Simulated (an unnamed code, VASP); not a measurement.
# Ga8AsP7 (random alloy of the zinc-blende GaP-GaAs line, x = 0.125): VASP beside the unnamed code, part 2 of 2

Wanted: the spread between two codes on one cell, functional and k mesh. Of the first pair: The structure shown is the start of the unnamed-code relaxation below; VASP solves that cell, so the two are compared at the walk's first step.

VASP 6.6.1 and the unnamed code.

So far: Starting point; the unnamed code: relaxation, PBE.

## (3) VASP: single point, PBE, start cell, pair 1

Level of this step: PBE; plane waves and PAW (Ga_d, P, As) (VASP).

The same cell, functional, mesh and smearing now go to VASP, with its own data sets.

Lines of VASP's logs that name or quote its potential files are left out.

INCAR

```
SYSTEM = Ga8AsP7
PREC = Accurate
ENCUT = 400
EDIFF = 1E-06
NELM = 120
ISMEAR = -1
SIGMA = 0.025
LREAL = Auto
ALGO = Normal
GGA = PE
NBANDS = 336
LORBIT = 11
LWAVE = .FALSE.
LCHARG = .FALSE.
ISIF = 2
LASPH = .TRUE.
GGA_COMPAT = .FALSE.
EFERMI = MIDGAP
NCORE = 2
```

POSCAR

```
Ga8AsP7
1.0
   11.0800000000      0.0000000000      0.0000000000
    0.0000000000     11.0800000000      0.0000000000
    0.0000000000      0.0000000000     11.0800000000
Ga P As
32 28 4
Direct
    0.0029332130      0.9988989170      0.9990523466
    0.0031498195      0.2486281588      0.2505776173
    0.2494223827      0.9993140794      0.2520487365
    0.2500812274      0.2510469314      0.9980144404
    0.0016335740      0.9987725632      0.4997833935
    0.9987545126      0.2492779783      0.7487635379
    0.2479783394      0.0004241877      0.7529963899
    0.2486462094      0.2530505415      0.5000902527
    0.0002166065      0.5011101083      0.0005415162
    0.9996209386      0.7510559567      0.2515072202
    0.2486371841      0.5022563177      0.2509296029
    0.2520397112      0.7527436823      0.0039530686
    0.0002888087      0.5015794224      0.5005685921
    0.0004241877      0.7513808664      0.7496028881
    0.2503610108      0.5002075812      0.7487906137
    0.2521570397      0.7503339350      0.4993231047
    0.4993772563      0.0000812274      0.9988808664
    0.5007310469      0.2510740072      0.2480234657
    0.7495216606      0.0000631769      0.2475180505
    0.7506317690      0.2476263538      0.9999277978
    0.4999638989      0.9986010830      0.5023014440
    0.5029422383      0.2506137184      0.7478429603
    0.7477797834      0.0009927798      0.7514259928
    0.7514530686      0.2500812274      0.4996570397
    0.5009566787      0.5002527076      0.0001444043
    0.4994404332      0.7455956679      0.2518772563
    0.7497472924      0.4997924188      0.2500270758
    0.7504512635      0.7494584838      0.0008935018
    0.5039530686      0.4965794224      0.4988267148
    0.5000812274      0.7495938628      0.7524007220
    0.7476985560      0.5005685921      0.7509115523
    0.7510198556      0.7504332130      0.5005144404
    0.1230595668      0.1265613718      0.1208483755
    0.1245487365      0.3776444043      0.3712815884
    0.3730144404      0.1246931408      0.3734205776
    0.3770667870      0.3766335740      0.1259115523
    0.1233122744      0.1245216606      0.6259566787
    0.1234657040      0.3737906137      0.8749819495
    0.3763357401      0.1246480144      0.8734025271
    0.3738537906      0.3753429603      0.6287906137
    0.1243592058      0.6229422383      0.1243682310
    0.1266787004      0.8755234657      0.3765974729
    0.3724819495      0.8723916968      0.1240884477
    0.1213537906      0.6244494585      0.6264891697
    0.1246389892      0.8753429603      0.8757400722
    0.3738537906      0.8757581227      0.6251444043
    0.6262635379      0.1241877256      0.1272111913
    0.6253068592      0.3763357401      0.3732761733
    0.8755685921      0.1265342960      0.3734476534
    0.8720758123      0.3770216606      0.1257400722
    0.6285469314      0.1216516245      0.6272292419
    0.8738718412      0.1259386282      0.8729332130
    0.6261191336      0.6254241877      0.1262274368
    0.6289530686      0.8758032491      0.3748194946
    0.8729693141      0.6240703971      0.3732039711
    0.8746841155      0.8767779783      0.1253880866
    0.6266335740      0.6295577617      0.6245487365
    0.6244765343      0.8762274368      0.8744223827
    0.8773285199      0.6248014440      0.8738898917
    0.8748736462      0.8770938628      0.6256678700
    0.3744584838      0.6258844765      0.3748555957
    0.3756768953      0.6252166065      0.8770397112
    0.6265613718      0.3746660650      0.8739079422
    0.8748194946      0.3765703971      0.6263537906
```

KPOINTS

```
Automatic mesh
0
Gamma
1 1 1
0 0 0
```

The projector-augmented-wave data sets are Ga_d, P and As (PBE family, release 64).

On the command line:

```console
$ mpirun -np 8 vasp_gam
```

Numbers of over 12 decimals in the logs are rounded to 6 here.

Log:

```text
[banner, memory and clock lines left out]
running    8 mpi-ranks, on    1 nodes
[...]
LDA part: xc-table for (Slater+PW92), standard interpolation
 POSCAR, INCAR and KPOINTS ok, starting setup
[...]
entering main loop
       N       E                     dE             d eps       ncg     rms          rms(c)
DAV:   1     0.936552953481E+04    0.93655E+04   -0.20052E+05   704   0.254E+03
DAV:   2     0.221068953347E+04   -0.71548E+04   -0.69229E+04   672   0.713E+02
DAV:   3     0.236804022181E+02   -0.21870E+04   -0.20499E+04   848   0.247E+02
DAV:   4    -0.270644550246E+03   -0.29432E+03   -0.28419E+03   816   0.877E+01
[...]
DAV:  17    -0.282744857545E+03   -0.52180E-05   -0.64026E-05   712   0.367E-02    0.638E-03
DAV:  18    -0.282744860618E+03   -0.30729E-05   -0.29827E-05   824   0.179E-02    0.548E-03
DAV:  19    -0.282744860847E+03   -0.22924E-06   -0.15523E-06   448   0.201E-02
   1 F= -.28274486E+03 E0= -.28274486E+03  d E =-.107919E-10
```

Hardware: 8 MPI ranks of Intel Xeon Platinum 8488C (Sapphire Rapids), shared host.

Parts of OUTCAR (step 3):

```text
  Total        0.8086623      0.9763749      0.8912550      0.7849058      0.7919675     -0.8762679
  in kB        0.9524858      1.1500267      1.0497679      0.9245041      0.9328217     -1.0321153
  external PRESSURE =       1.0507601 kB  Pullay stress =       0.0000000 kB

 POSITION                                       TOTAL-FORCE (eV/Angst)
 -----------------------------------------------------------------------------------
      0.03250     11.06780     11.06950        -0.513815      0.188002     -0.069581
      0.03490      2.75480      2.77640        -0.416768      0.244028     -0.283030
      2.76360     11.07240      2.79270        -0.097272      0.134064     -0.453244
      2.77090      2.78160     11.05800         0.183622      0.021486      0.087946
      0.01810     11.06640      5.53760        -0.251548      0.220735      0.008359
     11.06620      2.76200      8.29630         0.410139     -0.323914      0.477370
      2.74760      0.00470      8.34320         0.141379      0.025995     -0.269182
      2.75500      2.80380      5.54100        -0.009486     -0.190961     -0.043319
      0.00240      5.55230      0.00600        -0.158754     -0.239443     -0.069386
     11.07580      8.32170      2.78670         0.005240     -0.098854     -0.133568
      2.75490      5.56500      2.78030        -0.186864     -0.512716     -0.635572
      2.79260      8.34040      0.04380        -0.802354     -0.096432     -0.070361
      0.00320      5.55750      5.54630         0.155034      0.245891     -0.583998
      0.00470      8.32530      8.30560        -0.177313      0.051516      0.061208
[...]
-----------------------------------------------------------------------------------
    total drift:                               -0.013753     -0.018288     -0.001439

  FREE ENERGIE OF THE ION-ELECTRON SYSTEM (eV)
  ---------------------------------------------------
  free  energy   TOTEN  =      -282.7448608470 eV

  energy  without entropy=     -282.7448608470  energy(sigma->0) =     -282.74486085

[... 2 further parts left out ...]
```

The run ends at a pressure of 0.11 GPa, with forces up to 1.3 eV/Å.

## (4) Side by side

Known differences besides the potentials themselves: the data sets hold 616 valence electrons in the unnamed code (on its default PAW (the set named soft_2) files) and 576 in VASP; the cutoff is 420 eV in the unnamed code and 400 eV in VASP (PREC = Accurate, projectors in real space). Total energies have different zeros and are not compared.

Forces on 7 of the 64 atoms, those with the largest forces and the largest differences (eV/Å; atoms numbered as in POSCAR):

| atom | unnamed code x, y, z | VASP x, y, z |
| --- | --- | --- |
| Ga11 | -0.175, -0.500, -0.625 | -0.187, -0.513, -0.636 |
| Ga16 | -0.663, 0.334, 0.711 | -0.676, 0.347, 0.722 |
| Ga26 | 0.661, 0.978, -0.598 | 0.676, 0.989, -0.611 |
| Ga30 | 0.294, 0.529, -0.617 | 0.306, 0.539, -0.630 |
| Ga31 | 0.285, 1.011, -0.178 | 0.291, 1.032, -0.182 |
| P43 | 0.550, 0.500, 0.509 | 0.545, 0.496, 0.506 |
| P51 | -0.449, 0.454, -0.519 | -0.447, 0.452, -0.517 |

The forces differ by 5.5 meV/Å r.m.s., which is 1.8 % of the r.m.s. force of 0.312 eV/Å (both taken over all components).

## (5) the unnamed code: relaxation, PBE

This run makes the geometry at which the two programs are then compared. The cell compared in this pair holds 1362.49 Å³, against 1360.25 Å³ for the pair before.

The structure compared here is the end of the unnamed-code relaxation.

This is the run of step 2 again, met here at its other cell.

## (6) VASP: single point, PBE, relaxed cell, pair 2

The same cell, functional, mesh and smearing now go to VASP, with its own data sets.

Changes to INCAR since step 3:

```diff
@@ -2,3 +2,3 @@
 PREC = Accurate
-ENCUT = 400
+ENCUT = 500
 EDIFF = 1E-06
```

POSCAR

```
Ga8AsP7
1.0
   11.0855830000      0.0007720000     -0.0003300000
    0.0007720000     11.0862240000      0.0004460000
   -0.0003300000      0.0004460000     11.0864290000
Ga P As
32 28 4
Direct
    0.0002200000      0.9997800000      0.0007500000
    0.0001800000      0.2496100000      0.2503900000
    0.2500500000      0.0009100000      0.2506600000
    0.2504400000      0.2496200000      0.9999700000
    0.9995800000      0.0005700000      0.5002000000
    0.0029400000      0.2464200000      0.7533100000
    0.2500900000      0.9999600000      0.7506200000
    0.2496500000      0.2495400000      0.4990600000
    0.9996800000      0.5002900000      0.9998700000
    0.9994400000      0.7508800000      0.2501800000
    0.2468600000      0.4971300000      0.2470200000
    0.2464700000      0.7540600000      0.0033400000
    0.0032600000      0.5035500000      0.4957500000
    0.0000900000      0.7510600000      0.7505400000
    0.2468500000      0.4969000000      0.7468200000
    0.2475300000      0.7540700000      0.5030600000
    0.5001400000      0.0008000000      0.9995500000
    0.4996100000      0.2494800000      0.2502000000
    0.7506400000      0.9996600000      0.2500200000
    0.7538600000      0.2464800000      0.0034400000
    0.4996500000      0.9998500000      0.4989400000
    0.4968800000      0.2463500000      0.7472500000
    0.7505800000      0.0003300000      0.7500900000
    0.7475600000      0.2464400000      0.4967300000
    0.4996100000      0.5003400000      0.0070200000
    0.5033000000      0.7539900000      0.2474400000
    0.7508900000      0.5001400000      0.2505300000
    0.7508200000      0.7509100000      0.0001500000
    0.5033800000      0.4968500000      0.5029800000
    0.5028400000      0.7541400000      0.7470800000
    0.7508800000      0.5068200000      0.7506500000
    0.7507500000      0.7507800000      0.4991400000
    0.1251600000      0.1250900000      0.1251400000
    0.1250300000      0.3741200000      0.3740300000
    0.3750100000      0.1251000000      0.3749900000
    0.3740400000      0.3731400000      0.1261600000
    0.1259000000      0.1241400000      0.6250100000
    0.1250100000      0.3741700000      0.8760400000
    0.3742100000      0.1242200000      0.8750900000
    0.3741100000      0.3730800000      0.6239600000
    0.1231300000      0.6254900000      0.1252400000
    0.1241000000      0.8764300000      0.3750800000
    0.3750700000      0.8774400000      0.1252400000
    0.1241800000      0.6264200000      0.6249000000
    0.1241800000      0.8763800000      0.8752400000
    0.3750700000      0.8773400000      0.6250300000
    0.6252200000      0.1241000000      0.1260800000
    0.6252200000      0.3740000000      0.3739900000
    0.8752600000      0.1240400000      0.3739900000
    0.8762100000      0.3750400000      0.1261000000
    0.6243000000      0.1231600000      0.6239400000
    0.8761000000      0.1230800000      0.8761100000
    0.6272000000      0.6263900000      0.1261400000
    0.6261700000      0.8762700000      0.3749600000
    0.8751600000      0.6263400000      0.3740200000
    0.8752400000      0.8754100000      0.1251500000
    0.6260900000      0.6273000000      0.6240700000
    0.6261300000      0.8763200000      0.8751800000
    0.8763500000      0.6274200000      0.8761700000
    0.8751600000      0.8753800000      0.6250100000
    0.3751200000      0.6252700000      0.3750000000
    0.3739800000      0.6263000000      0.8750500000
    0.6251700000      0.3741700000      0.8760000000
    0.8762700000      0.3751800000      0.6240100000
```

KPOINTS is that of step 3.

On the command line:

```console
$ mpirun -np 8 vasp_gam
```

Log:

```text
[... set-up lines as in an earlier step ...]
 entering main loop
       N       E                     dE             d eps       ncg     rms          rms(c)
DAV:   1     0.102652365324E+05    0.10265E+05   -0.22710E+05   696   0.288E+03
DAV:   2     0.246221084815E+04   -0.78030E+04   -0.75265E+04   672   0.817E+02
DAV:   3     0.788036989110E+02   -0.23834E+04   -0.22338E+04   832   0.276E+02
DAV:   4    -0.268023686099E+03   -0.34683E+03   -0.32954E+03   808   0.959E+01
[...]
DAV:  17    -0.283473671103E+03   -0.98916E-05   -0.97600E-05   744   0.311E-02    0.743E-03
DAV:  18    -0.283473672289E+03   -0.11862E-05   -0.11639E-05   584   0.109E-02    0.788E-03
DAV:  19    -0.283473672751E+03   -0.46167E-06   -0.32583E-07   408   0.117E-02
   1 F= -.28347367E+03 E0= -.28347367E+03  d E =-.148120E-10
```

Hardware: 8 MPI ranks of Intel Xeon Platinum 8488C (Sapphire Rapids), shared host.

From OUTCAR (step 6):

```text
  Total       -0.8307473     -0.7946065     -0.8691827     -0.0359977     -0.0388475      0.0515272
  in kB       -0.9768899     -0.9343913     -1.0220868     -0.0423303     -0.0456815      0.0605917
  external PRESSURE =      -0.9777894 kB  Pullay stress =       0.0000000 kB

 POSITION                                       TOTAL-FORCE (eV/Angst)
 -----------------------------------------------------------------------------------
      0.00321     11.08379      0.00876         0.000196     -0.002865     -0.006091
      0.00211      2.76734      2.77604         0.001004      0.003490     -0.002831
      2.77187      0.01039      2.77884         0.002075      0.003878     -0.003712
      2.77614      2.76798     11.08613         0.001308     -0.002743      0.003757
     11.08076      0.00731      5.54510         0.001582     -0.002339     -0.003211
      0.03253      2.73221      8.35163         0.013579     -0.006949      0.012843
      2.77292     11.08631      8.32206         0.000475      0.000344     -0.002818
      2.76754      2.76687      5.53282         0.006664     -0.004563      0.001554
     11.08209      5.54754     11.08488         0.002920     -0.004622     -0.002565
     11.07987      8.32531      2.77361         0.003552     -0.004392     -0.004015
      2.73689      5.51160      2.73871        -0.013940     -0.020581     -0.013401
      2.73284      8.35987      0.03728        -0.010616      0.003017      0.003748
      0.03636      5.58269      5.49632         0.014150      0.014181     -0.005252
      0.00133      8.32675      8.32114         0.000759     -0.004741     -0.002335
[...]
-----------------------------------------------------------------------------------
    total drift:                                0.011636      0.040252      0.010929

  FREE ENERGIE OF THE ION-ELECTRON SYSTEM (eV)
  ---------------------------------------------------
  free  energy   TOTEN  =      -283.4736727509 eV

  energy  without entropy=     -283.4736727509  energy(sigma->0) =     -283.47367275

[... 1 part as in an earlier step ...]

[... 1 further part left out ...]
```

The run ends at a pressure of -0.10 GPa, with forces up to 0.029 eV/Å.

## (7) Comparison

What differs besides the data sets and the points named for the pairs above, as far as they apply: the data sets hold 616 valence electrons in the unnamed code (on its default PAW (the set named soft_2) files) and 576 in VASP; the cutoff is 420 eV in the unnamed code and 500 eV in VASP (PREC = Accurate, projectors in real space). Total energies have different zeros and are not compared.

Both answers:

| quantity | unnamed code | VASP | difference |
| --- | --- | --- | --- |
| pressure (GPa) | 0.00 | -0.10 | +0.10 |
| gap on the k mesh (eV) | 1.328 | 1.325 | +0.003 |

The largest component of a force difference here is 16 meV/Å. A gap on the mesh is an upper bound, since the band edges may lie between its points.

## (8) Outcome

```json
{"r.m.s. force difference (single point, PBE, start cell, pair 1)": "1.8 % of the r.m.s. force", "difference in gap on the k mesh (single point, PBE, relaxed cell, pair 2)": "0.0030 eV"}
```

**Reading.** The r.m.s. force difference is 1.8 % of the r.m.s. force (single point, PBE, start cell, pair 1), within the 3 % picked in this series as the mark of a large difference. The data sets hold unlike numbers of valence electrons (616 in the unnamed code and 576 in VASP), so part of the differences may come from the potentials. How closely two codes agree says nothing of how well the functional describes the real material.

[Lines on the potential files, build, host, timing and source positions are cut from VASP's logs without a mark.]

[Logs are printed without paths, hosts, clocks, repeated set-up lines and the standing remarks that a program may print on its own settings, such as how far it seeks lower states.]

[Hosts, paths, dates, database ids (printed as entryN), source tags and the programs' standing remarks are cut or masked in the printed files.]

[VASP runs that did not converge can be left out without a line of their own.]
